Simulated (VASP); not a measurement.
OSZICAR of a VASP run on Re (hcp):

### OSZICAR
```
       N       E                     dE             d eps       ncg     rms          rms(c)
DAV:   1     0.186159781408E+02    0.18616E+02   -0.61949E+03 21097   0.142E+03
DAV:   2    -0.219026436694E+02   -0.40519E+02   -0.35073E+02 18769   0.330E+02
DAV:   3    -0.258736211636E+02   -0.39710E+01   -0.33264E+01 19465   0.158E+02
DAV:   4    -0.260873948339E+02   -0.21377E+00   -0.18607E+00 19726   0.179E+01
DAV:   5    -0.260971998190E+02   -0.98050E-02   -0.83957E-02 19453   0.237E+00    0.442E+01
DAV:   6    -0.251066873478E+02    0.99051E+00   -0.92085E-01 20476   0.297E+01    0.186E+01
DAV:   7    -0.247590196322E+02    0.34767E+00   -0.69581E-01 21328   0.247E+01    0.567E-01
DAV:   8    -0.247475565376E+02    0.11463E-01   -0.86587E-03 21143   0.978E-01    0.177E-01
DAV:   9    -0.247468106420E+02    0.74590E-03   -0.55863E-04 21279   0.243E-01    0.380E-02
DAV:  10    -0.247468274724E+02   -0.16830E-04   -0.45391E-05 18146   0.632E-02    0.601E-03
DAV:  11    -0.247468273762E+02    0.96155E-07   -0.21762E-07  9917   0.179E-02
   1 F= -.24746827E+02 E0= -.24746524E+02  d E =-.909019E-03
```

Task: Which electronic solver shows in the log?

Result: It is blocked Davidson (ALGO = Normal, or the opening steps of other solvers). The INCAR had ALGO = Normal.

Task: Can the final energy be trusted as converged?

Result: The run converged. It stopped with EDIFF = 1E-6, NELM = 100 (PBE GGA, plane waves, VASP's PBE PAW potentials (set 64)).

The compound is Re in the hcp structure. The cell was not relaxed at this level, atoms are displaced from their ideal sites.
